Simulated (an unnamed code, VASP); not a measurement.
# In11Ga5O24 (partly crystallised 69In2O3-31Ga2O3 (mol %)) in two plane-wave programs, part 2 of 2

Wanted: the spread between two codes on one cell, functional and k mesh. Of the first pair: The structure shown is the start of the unnamed-code relaxation below; VASP solves that cell, so the two are compared at the walk's first step.

VASP 6.6.1 and the unnamed code.

So far. Step 3 (VASP: single point, PBE, start cell, pair 1): The run ends at a pressure of 5.44 GPa, with forces up to 0.34 eV/Å.

## (5) the unnamed code: relaxation, PBE

This run makes the geometry at which the two programs are then compared.

The structure compared here is the end of the unnamed-code relaxation.

This is the run of step 2 again, met here at its other cell.

## (6) VASP: single point, PBE, relaxed atoms in a fixed cell, pair 2

The same cell, functional, mesh and smearing now go to VASP, with its own data sets.

Input file INCAR:

```
SYSTEM = In11Ga5O24
PREC = Accurate
ENCUT = 600
EDIFF = 1E-06
NELM = 120
ISMEAR = 0
SIGMA = 0.025
LREAL = Auto
ALGO = Normal
GGA = PE
NBANDS = 408
LORBIT = 11
LWAVE = .FALSE.
LCHARG = .FALSE.
ISIF = 2
LASPH = .TRUE.
GGA_COMPAT = .FALSE.
EFERMI = MIDGAP
NCORE = 2
```

Input file POSCAR:

```
In11Ga5O24
1.0
   10.1104700000     -0.0202000000      0.0156900000
   -0.0202000000      9.6563400000     -0.0022300000
    0.0156900000     -0.0022300000     10.4396000000
In Ga O
22 10 48
Direct
    0.7780300000      0.6506200000      0.0184500000
    0.4959600000      0.9540900000      0.7105600000
    0.7870000000      0.4646700000      0.2642400000
    0.1265900000      0.6150900000      0.1747000000
    0.7677200000      0.1208700000      0.2274000000
    0.2826900000      0.1182000000      0.9410700000
    0.7757400000      0.4560300000      0.7430600000
    0.7872900000      0.1229300000      0.7743400000
    0.6561000000      0.8041500000      0.4220800000
    0.2959700000      0.7887100000      0.4735300000
    0.0234000000      0.2933600000      0.0427500000
    0.4981600000      0.6393300000      0.1910300000
    0.2971100000      0.9600700000      0.2076100000
    0.7786800000      0.7970700000      0.7504500000
    0.5009600000      0.2959300000      0.7151900000
    0.0667900000      0.2966900000      0.7453100000
    0.2464600000      0.1305000000      0.4831200000
    0.2524600000      0.4649300000      0.4958700000
    0.9729000000      0.9386900000      0.3492300000
    0.5431600000      0.1399400000      0.4413900000
    0.0144800000      0.9429200000      0.0084500000
    0.9935700000      0.6384700000      0.5079300000
    0.9441500000      0.2868500000      0.4753000000
    0.0321100000      0.6032500000      0.8078900000
    0.3091500000      0.4690900000      0.9423100000
    0.6023000000      0.3116300000      0.0243900000
    0.2900300000      0.7773300000      0.9404800000
    0.5410700000      0.4599300000      0.4444200000
    0.5852600000      0.9476100000      0.0202500000
    0.0832300000      0.9423700000      0.7042200000
    0.5002500000      0.6251700000      0.7131100000
    0.3306700000      0.3230200000      0.2099900000
    0.4093800000      0.7751300000      0.7959100000
    0.1294900000      0.7926800000      0.6037700000
    0.4013800000      0.2975100000      0.5316600000
    0.1644000000      0.8140600000      0.1081700000
    0.6639900000      0.9545600000      0.8564300000
    0.6090300000      0.4698800000      0.6174000000
    0.3977800000      0.9385900000      0.0241300000
    0.6338700000      0.6041500000      0.3495400000
    0.1587400000      0.6309800000      0.3799700000
    0.1267700000      0.2989700000      0.4402600000
    0.6214000000      0.1272400000      0.0831300000
    0.4179300000      0.4722400000      0.7998500000
    0.3537900000      0.6203200000      0.0551700000
    0.1163400000      0.4892600000      0.6541300000
    0.1923100000      0.3159400000      0.9022200000
    0.1439700000      0.1172900000      0.6579100000
    0.3969200000      0.9813700000      0.5304200000
    0.8931000000      0.4627100000      0.4336300000
    0.4152900000      0.1259800000      0.8011500000
    0.6694000000      0.2982200000      0.8555800000
    0.6427600000      0.3148200000      0.3625700000
    0.8807700000      0.2831400000      0.6498800000
    0.6400200000      0.9921300000      0.3355200000
    0.3634200000      0.1554800000      0.2956600000
    0.9246800000      0.7627000000      0.9086200000
    0.1696800000      0.4046300000      0.1544500000
    0.8998600000      0.9594900000      0.6886300000
    0.9175100000      0.5990500000      0.1601100000
    0.6126400000      0.7874000000      0.6192500000
    0.9562300000      0.1382600000      0.9028700000
    0.3963300000      0.4658300000      0.3147700000
    0.6235600000      0.1259300000      0.6326000000
    0.6714700000      0.6245200000      0.8364400000
    0.8637900000      0.7850100000      0.4300100000
    0.8900000000      0.1288700000      0.3968100000
    0.1556100000      0.1052800000      0.0982400000
    0.1722500000      0.9545700000      0.3757700000
    0.6457800000      0.4841400000      0.1006100000
    0.4034600000      0.6113400000      0.5455700000
    0.8910000000      0.9558800000      0.1667800000
    0.4128300000      0.3185700000      0.0438700000
    0.4149500000      0.8039500000      0.3037700000
    0.6372000000      0.7864700000      0.1013000000
    0.1721500000      0.9274500000      0.8649600000
    0.1790700000      0.6179700000      0.9045500000
    0.9433300000      0.4447200000      0.8793700000
    0.8956100000      0.6298400000      0.6829200000
    0.8512800000      0.2973600000      0.1486100000
```

Input file KPOINTS:

```
Automatic mesh
0
Gamma
1 1 1
0 0 0
```

The projector-augmented-wave data sets are In_d, Ga_d and O (PBE family, release 64).

Command:

```
$ mpirun -np 8 vasp_gam
```

Numbers of over 12 decimals in the logs are rounded to 6 here.

What it wrote:

```text
[... set-up lines as in an earlier step ...]
 entering main loop
       N       E                     dE             d eps       ncg     rms          rms(c)
DAV:   1     0.196817704367E+05    0.19682E+05   -0.30713E+05   840   0.336E+03
DAV:   2     0.543285117095E+04   -0.14249E+05   -0.13504E+05   816   0.105E+03
DAV:   3     0.539803325468E+03   -0.48930E+04   -0.46502E+04   952   0.432E+02
DAV:   4    -0.433264426951E+03   -0.97307E+03   -0.93534E+03  1048   0.194E+02
[...]
DAV:  18    -0.447089166633E+03    0.68905E-05   -0.12022E-04  1296   0.922E-02    0.189E-02
DAV:  19    -0.447089164759E+03    0.18740E-05   -0.22755E-05  1168   0.330E-02    0.956E-03
DAV:  20    -0.447089164221E+03    0.53861E-06   -0.93927E-06   920   0.202E-02
   1 F= -.44708916E+03 E0= -.44708916E+03  d E =0.000000E+00
```

OUTCAR, selected parts (step 6):

```text
  FREE ENERGIE OF THE ION-ELECTRON SYSTEM (eV)
  ---------------------------------------------------
  free  energy   TOTEN  =      -447.0891642207 eV

  energy  without entropy=     -447.0891642207  energy(sigma->0) =     -447.08916422

[... 1 part as in an earlier step ...]
```

The run ends at a pressure of 3.98 GPa, with forces up to 0.061 eV/Å.

## (7) Differences

What differs besides the data sets and the points named for the pairs above, as far as they apply: the cutoff is 420 eV in the unnamed code and 600 eV in VASP (PREC = Accurate, projectors in real space). Total energies have different zeros and are not compared.

The two programs side by side:

| quantity | unnamed code | VASP | difference |
| --- | --- | --- | --- |
| pressure (GPa) | 3.66 | 3.98 | -0.31 |
| gap on the k mesh (eV) | 1.158 | 1.143 | +0.015 |

The largest component of a force difference here is 43 meV/Å. A gap on the mesh is an upper bound, since the band edges may lie between its points.

## (8) the unnamed code: relaxation, PBE

The two programs are compared at the cell with which this relaxation starts, whose forces are those of its first step. The cell compared in this pair holds 945.66 Å³, against 1019.21 Å³ for the pair before.

The structure compared here is the start of the unnamed-code relaxation; VASP solves that cell, so the two are compared at the walk's first step.

Input file input.yaml:

```yaml
crystal:
  lattice:
    - [9.86117, -0.01971, 0.0153]
    - [-0.01971, 9.41823, -0.00217]
    - [0.0153, -0.00217, 10.18218]
  atoms:
    - { symbol: In, position: [0.77554, 0.65522, 0.02313] }
    - { symbol: In, position: [0.49644, 0.95401, 0.70884] }
    - { symbol: In, position: [0.78489, 0.46223, 0.26488] }
    - { symbol: In, position: [0.12147, 0.61504, 0.17678] }
    - { symbol: In, position: [0.76896, 0.11948, 0.22627] }
    - { symbol: In, position: [0.28162, 0.11441, 0.93701] }
    - { symbol: In, position: [0.77749, 0.45692, 0.74562] }
    - { symbol: In, position: [0.78542, 0.12226, 0.77289] }
    - { symbol: In, position: [0.66037, 0.80675, 0.42589] }
    - { symbol: In, position: [0.29499, 0.7886, 0.47131] }
    - { symbol: In, position: [0.02501, 0.29287, 0.04232] }
    - { symbol: In, position: [0.49538, 0.64287, 0.19114] }
    - { symbol: In, position: [0.29288, 0.96115, 0.20554] }
    - { symbol: In, position: [0.78097, 0.79619, 0.75681] }
    - { symbol: In, position: [0.50088, 0.29651, 0.71515] }
    - { symbol: In, position: [0.06458, 0.28337, 0.7482] }
    - { symbol: In, position: [0.2485, 0.13006, 0.48357] }
    - { symbol: In, position: [0.25278, 0.46281, 0.49321] }
    - { symbol: In, position: [0.97296, 0.94679, 0.35605] }
    - { symbol: In, position: [0.54366, 0.14366, 0.4414] }
    - { symbol: In, position: [0.01358, 0.94213, 0.01008] }
    - { symbol: In, position: [0.99106, 0.64039, 0.50645] }
    - { symbol: Ga, position: [0.94538, 0.29004, 0.47688] }
    - { symbol: Ga, position: [0.04689, 0.58288, 0.79346] }
    - { symbol: Ga, position: [0.31058, 0.46772, 0.94257] }
    - { symbol: Ga, position: [0.60236, 0.31294, 0.02387] }
    - { symbol: Ga, position: [0.28979, 0.77504, 0.939] }
    - { symbol: Ga, position: [0.54088, 0.46645, 0.44578] }
    - { symbol: Ga, position: [0.5827, 0.95006, 0.01847] }
    - { symbol: Ga, position: [0.08254, 0.93708, 0.70426] }
    - { symbol: Ga, position: [0.50026, 0.62448, 0.71346] }
    - { symbol: Ga, position: [0.33289, 0.32519, 0.20913] }
    - { symbol: O, position: [0.41025, 0.77488, 0.79457] }
    - { symbol: O, position: [0.1296, 0.7899, 0.60203] }
    - { symbol: O, position: [0.40085, 0.29618, 0.53236] }
    - { symbol: O, position: [0.16466, 0.81035, 0.10599] }
    - { symbol: O, position: [0.66005, 0.95704, 0.85494] }
    - { symbol: O, position: [0.60875, 0.47233, 0.61933] }
    - { symbol: O, position: [0.39616, 0.94071, 0.0232] }
    - { symbol: O, position: [0.63184, 0.60957, 0.34916] }
    - { symbol: O, position: [0.15654, 0.62853, 0.38144] }
    - { symbol: O, position: [0.12708, 0.29673, 0.44152] }
    - { symbol: O, position: [0.62389, 0.12842, 0.08247] }
    - { symbol: O, position: [0.4186, 0.472, 0.79996] }
    - { symbol: O, position: [0.35788, 0.62119, 0.04941] }
    - { symbol: O, position: [0.11833, 0.47618, 0.6525] }
    - { symbol: O, position: [0.19415, 0.31348, 0.90147] }
    - { symbol: O, position: [0.14212, 0.11033, 0.6551] }
    - { symbol: O, position: [0.3977, 0.98017, 0.52911] }
    - { symbol: O, position: [0.89352, 0.46422, 0.43311] }
    - { symbol: O, position: [0.41345, 0.12576, 0.79774] }
    - { symbol: O, position: [0.66895, 0.29891, 0.85542] }
    - { symbol: O, position: [0.64014, 0.32082, 0.36604] }
    - { symbol: O, position: [0.88036, 0.28361, 0.65019] }
    - { symbol: O, position: [0.64162, 0.99446, 0.33943] }
    - { symbol: O, position: [0.36108, 0.15721, 0.29398] }
    - { symbol: O, position: [0.91065, 0.77644, 0.91999] }
    - { symbol: O, position: [0.17285, 0.40742, 0.15032] }
    - { symbol: O, position: [0.89986, 0.95776, 0.69131] }
    - { symbol: O, position: [0.91471, 0.59649, 0.16196] }
    - { symbol: O, position: [0.61612, 0.78765, 0.62158] }
    - { symbol: O, position: [0.95616, 0.13988, 0.90107] }
    - { symbol: O, position: [0.39604, 0.46693, 0.31492] }
    - { symbol: O, position: [0.62187, 0.12762, 0.6327] }
    - { symbol: O, position: [0.67497, 0.62323, 0.83734] }
    - { symbol: O, position: [0.866, 0.78903, 0.43085] }
    - { symbol: O, position: [0.88696, 0.13444, 0.39851] }
    - { symbol: O, position: [0.15531, 0.10286, 0.0936] }
    - { symbol: O, position: [0.1722, 0.95619, 0.37589] }
    - { symbol: O, position: [0.64677, 0.48402, 0.10229] }
    - { symbol: O, position: [0.40234, 0.61037, 0.54474] }
    - { symbol: O, position: [0.89697, 0.96031, 0.17291] }
    - { symbol: O, position: [0.41472, 0.32072, 0.04436] }
    - { symbol: O, position: [0.40669, 0.80435, 0.30003] }
    - { symbol: O, position: [0.63225, 0.78962, 0.10079] }
    - { symbol: O, position: [0.17045, 0.92431, 0.86444] }
    - { symbol: O, position: [0.17937, 0.61654, 0.90157] }
    - { symbol: O, position: [0.9487, 0.4398, 0.8751] }
    - { symbol: O, position: [0.90322, 0.63078, 0.687] }
    - { symbol: O, position: [0.85548, 0.29606, 0.15191] }
kpoints:
  mp_grid: { grid: [1, 1, 1] }
hamiltonian:
  xc: pbe
scf:
  occupations: { method: gaussian, width: 0.025 }
output:
  forces: true
  eigenvalues: true
  stress: true
relax:
  f_tol: 0.05
  max_steps: 70
```

Command:

```
$ dft run input.yaml --threads 4 --pin off --max-ram 8192MiB --backend cpu --events-out ev --progress --plain --runs-dir out
```

What it wrote:

```text
[...]
Crystal: 80 atoms, lattice volume = 945.661 Å³
Basis set: ecut = 420 eV, 18477 PW (Γ), exchange–correlation on 144×128×144 points (8 copies of the dense FFT grid, shifted against one another)
Bands: 432, of which v1, the nominal top of the filled ones, is band 352 counted from 1 (351 counted from 0)
Symmetry: 1 space group operations
[...]
k-points: 1
[...]
- { symbol: O, position: [0.130334, 0.770968, 0.633975] }
    - { symbol: O, position: [0.401631, 0.294969, 0.534949] }
    - { symbol: O, position: [0.125535, 0.833729, 0.150857] }
    - { symbol: O, position: [0.671491, 0.950497, 0.862083] }
    - { symbol: O, position: [0.615157, 0.463170, 0.618292] }
    - { symbol: O, position: [0.393854, 0.927925, 0.031502] }
    - { symbol: O, position: [0.638099, 0.598629, 0.353186] }
[...]
- { symbol: O, position: [0.174061, 0.624362, 0.913408] }
    - { symbol: O, position: [0.949536, 0.455135, 0.877027] }
    - { symbol: O, position: [0.892516, 0.627089, 0.670004] }
    - { symbol: O, position: [0.828165, 0.300889, 0.124155] }
```

Elapsed: 3.2 min, on 4 threads of Arm Neoverse V1, shared host; peak memory 1.5 GiB.

## (9) VASP: single point, PBE, start cell, pair 3

The same cell, functional, mesh and smearing now go to VASP, with its own data sets.

INCAR, as its differences from that of step 6:

```diff
@@ -2,3 +2,3 @@
 PREC = Accurate
-ENCUT = 600
+ENCUT = 520
 EDIFF = 1E-06
```

Input file POSCAR:

```
In11Ga5O24
1.0
    9.8611700000     -0.0197100000      0.0153000000
   -0.0197100000      9.4182300000     -0.0021700000
    0.0153000000     -0.0021700000     10.1821800000
In Ga O
22 10 48
Direct
    0.7755429105      0.6552224942      0.0231341448
    0.4964378776      0.9540139688      0.7088437555
    0.7848924358      0.4622253892      0.2648837651
    0.1214681145      0.6150388919      0.1767770922
    0.7689648360      0.1194754531      0.2262672728
    0.2816216340      0.1144147129      0.9370134361
    0.7774937351      0.4569162558      0.7456159540
    0.7854224632      0.1222584134      0.7728942463
    0.6603663614      0.8067481887      0.4258859142
    0.2949885515      0.7886022081      0.4713134066
    0.0250096935      0.2928665773      0.0423242245
    0.4953820384      0.6428680073      0.1911393904
    0.2928759506      0.9611486020      0.2055360139
    0.7809736350      0.7961936870      0.7568103141
    0.5008840207      0.2965126460      0.7151493989
    0.0645803321      0.2833649716      0.7482019394
    0.2484963663      0.1300612967      0.4835683752
    0.2527768915      0.4628101559      0.4932084103
    0.9729589476      0.9467861424      0.3560503010
    0.5436553933      0.1436653470      0.4413979940
    0.0135800460      0.9421292044      0.0100800266
    0.9910561773      0.6403891926      0.5064462114
    0.9453767102      0.2900405067      0.4768787356
    0.0468857889      0.5828850990      0.7934595055
    0.3105815348      0.4677170709      0.9425744829
    0.6023628819      0.3129382457      0.0238714032
    0.2897941583      0.7750447238      0.9389981317
    0.5408763106      0.4664494305      0.4457824147
    0.5827040003      0.9500644146      0.0184681737
    0.0825353136      0.9370821278      0.7042569153
    0.5002644264      0.6244812905      0.7134622526
    0.3328925257      0.3251900969      0.2091312869
    0.4102470665      0.7748812862      0.7945650845
    0.1295949610      0.7899000886      0.6020254288
    0.4008543093      0.2961762523      0.5323623852
    0.1646610223      0.8103513583      0.1059929356
    0.6600517714      0.9570444601      0.8549424577
    0.6087547386      0.4723331770      0.6193281808
    0.3961585266      0.9407137667      0.0231954379
    0.6318390712      0.6095743293      0.3491644853
    0.1565384504      0.6285271323      0.3814378518
    0.1270836351      0.2967290997      0.4415164064
    0.6238883749      0.1284185884      0.0824708634
    0.4185977647      0.4719980794      0.7999583282
    0.3578771710      0.6211847632      0.0494071456
    0.1183330458      0.4761773984      0.6524951248
    0.1941540546      0.3134753517      0.9014680240
    0.1421181833      0.1103309985      0.6551018554
    0.3977036941      0.9801721681      0.5291147973
    0.8935170154      0.4642221602      0.4331131989
    0.4134472255      0.1257646228      0.7977414627
    0.6689473673      0.2989140431      0.8554173810
    0.6401393375      0.3208152123      0.3660416568
    0.8803561816      0.2836055959      0.6501894461
    0.6416183459      0.9944631700      0.3394303798
    0.3610829960      0.1572115858      0.2939760031
    0.9106452498      0.7764351907      0.9199947351
    0.1728527480      0.4074155242      0.1503154967
    0.8998628482      0.9577634473      0.6913068169
    0.9147067580      0.5964900328      0.1619593614
    0.6161149632      0.7876525062      0.6215842430
    0.9561614488      0.1398777974      0.9010717022
    0.3960366787      0.4669337291      0.3149182086
    0.6218668812      0.1276173925      0.6326997133
    0.6749678372      0.6232296981      0.8373379179
    0.8659986493      0.7890340087      0.4308470705
    0.8869588998      0.1344357412      0.3985120332
    0.1553056391      0.1028605359      0.0935995073
    0.1722001985      0.9561891925      0.3758861332
    0.6467665480      0.4840155467      0.1022919243
    0.4023352040      0.6103707510      0.5447427541
    0.8969708786      0.9603136154      0.1729060207
    0.4147218471      0.3207152960      0.0443569754
    0.4066924475      0.8043514509      0.3000264234
    0.6322496486      0.7896154957      0.1007878515
    0.1704455086      0.9243069365      0.8644413996
    0.1793659235      0.6165374724      0.9015744750
    0.9486987167      0.4397957813      0.8751013306
    0.9032215758      0.6307759829      0.6869991980
    0.8554777186      0.2960631781      0.1519079066
```

KPOINTS is that of step 6.

Command:

```
$ mpirun -np 8 vasp_gam
```

What it wrote:

```text
[... set-up lines as in an earlier step ...]
 entering main loop
       N       E                     dE             d eps       ncg     rms          rms(c)
DAV:   1     0.189023577133E+05    0.18902E+05   -0.27746E+05   824   0.317E+03
DAV:   2     0.504885729878E+04   -0.13854E+05   -0.13173E+05   816   0.979E+02
DAV:   3     0.411207019040E+03   -0.46377E+04   -0.43937E+04   968   0.415E+02
DAV:   4    -0.456746876130E+03   -0.86795E+03   -0.84379E+03  1072   0.184E+02
[...]
DAV:  19    -0.440813563599E+03   -0.26386E-05   -0.12930E-04  1536   0.482E-02    0.142E-02
DAV:  20    -0.440813566104E+03   -0.25057E-05   -0.35908E-05   912   0.194E-02    0.861E-03
DAV:  21    -0.440813566573E+03   -0.46805E-06   -0.60800E-06   792   0.249E-02
   1 F= -.44081357E+03 E0= -.44081357E+03  d E =0.000000E+00
```

From OUTCAR (step 9):

```text
  FREE ENERGIE OF THE ION-ELECTRON SYSTEM (eV)
  ---------------------------------------------------
  free  energy   TOTEN  =      -440.8135665725 eV

  energy  without entropy=     -440.8135665725  energy(sigma->0) =     -440.81356657

[... 1 part as in an earlier step ...]
```

The run ends at a pressure of 21.03 GPa, with forces up to 1.2 eV/Å.

## (10) Differences

Forces on 9 of the 80 atoms, those with the largest forces and the largest differences (eV/Å; atoms numbered as in POSCAR):

| atom | unnamed code x, y, z | VASP x, y, z |
| --- | --- | --- |
| Ga24 | -0.058, 0.895, -0.040 | -0.011, 0.955, 0.018 |
| O53 | 0.527, -0.350, -0.482 | 0.558, -0.354, -0.521 |
| O59 | -0.067, 0.290, -0.739 | -0.041, 0.297, -0.767 |
| O65 | -0.850, -0.087, 0.467 | -0.892, -0.090, 0.491 |
| O67 | -0.394, -0.166, 0.229 | -0.390, -0.108, 0.274 |
| O68 | -0.395, 0.321, 0.912 | -0.409, 0.333, 0.956 |
| O72 | -0.311, -0.552, -0.453 | -0.321, -0.574, -0.487 |
| O77 | -0.028, 0.071, 0.348 | -0.087, 0.069, 0.325 |
| O78 | -0.405, -0.329, 0.977 | -0.416, -0.361, 1.025 |

The forces differ by 17 meV/Å r.m.s., which is 6.2 % of the r.m.s. force of 0.278 eV/Å (both taken over all components).

## (11) What came out

```json
{
 "r.m.s. force difference (single point, PBE, start cell, pair 1)": "15 meV/Å",
 "r.m.s. force difference (single point, PBE, relaxed atoms in a fixed cell, pair 2)": "14 meV/Å",
 "r.m.s. force difference (single point, PBE, start cell, pair 3)": "6.2 % of the r.m.s. force"
}
```

**Reading.** The r.m.s. force difference is 6.2 % of the r.m.s. force (single point, PBE, start cell, pair 3), beyond the 3 % picked in this series as the mark of a large difference. What causes the difference of the single point, PBE, start cell, pair 1 pair stays open here. What causes the difference of the single point, PBE, relaxed atoms in a fixed cell, pair 2 pair stays open here. What causes the difference of the single point, PBE, start cell, pair 3 pair stays open here. 2 further pairs of this series are not shown here. Such differences can come from data sets, numerical settings and the points named under the comparisons, not from the functional's error against experiment.

[Lines on the potential files, build, host, timing and source positions are cut from VASP's logs without a mark.]

[Logs are printed without paths, hosts, clocks, repeated set-up lines and the standing remarks that a program may print on its own settings, such as how far it seeks lower states.]

[Hosts, paths, dates, database ids (printed as entryN), source tags and the programs' standing remarks are cut or masked in the printed files.]

[VASP runs that did not converge can be left out without a line of their own.]
